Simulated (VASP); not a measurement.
VASP runs on Sc (hcp) share one base input (PBE GGA, plane waves, VASP's PBE PAW potentials (set 64)) and change the settings named in each case.

File POSCAR:
```
Sc
1
    1.6550000000    -2.8665440000     0.0000000000
    1.6550000000     2.8665440000     0.0000000000
    0.0000000000     0.0000000000     5.2700000000
Sc
2
Direct
  0.3333330000   0.6666670000   0.2500000000
  0.6666670000   0.3333330000   0.7500000000
```

**KPOINTS**
```
Automatic mesh
0
Gamma
10 10 6
0 0 0
```

### INCAR
```
! general
SYSTEM  = Sc
PREC    = Accurate
ENCUT   = 550
LREAL   = .FALSE.
LASPH   = .TRUE.

! electronic loop
EDIFF   = 1E-7
NELM    = 100
ALGO    = Normal
LMAXMIX = 4

! smearing
ISMEAR  = 1
SIGMA   = 0.1

! functional
GGA     = PE

! ions
ISIF    = 2

! output
LWAVE   = .FALSE.
LCHARG  = .FALSE.
```

POTCAR, in this order: Sc_sv (PBE.64 set). Program: vasp_std.

```json
[
 {"change": "base run", "electronic steps": "14"},
 {"change": "NBANDS = 12, NEDOS = 601", "electronic steps": "18"},
 {"change": "NBANDS = 13, NEDOS = 601", "electronic steps": "15"},
 {"change": "NBANDS = 15, NEDOS = 601", "electronic steps": "14"},
 {"change": "NBANDS = 19, NEDOS = 601", "electronic steps": "14"},
 {"change": "NBANDS = 27, NEDOS = 601", "electronic steps": "14"},
 {"change": "NBANDS = 43, NEDOS = 601", "electronic steps": "15"},
 {"change": "NBANDS = 75, NEDOS = 601", "electronic steps": "14"},
 {"change": "NBANDS = 139, NEDOS = 601", "electronic steps": "13"}
]
```

The compound is Sc in the hcp structure. The cell was not relaxed at this level.
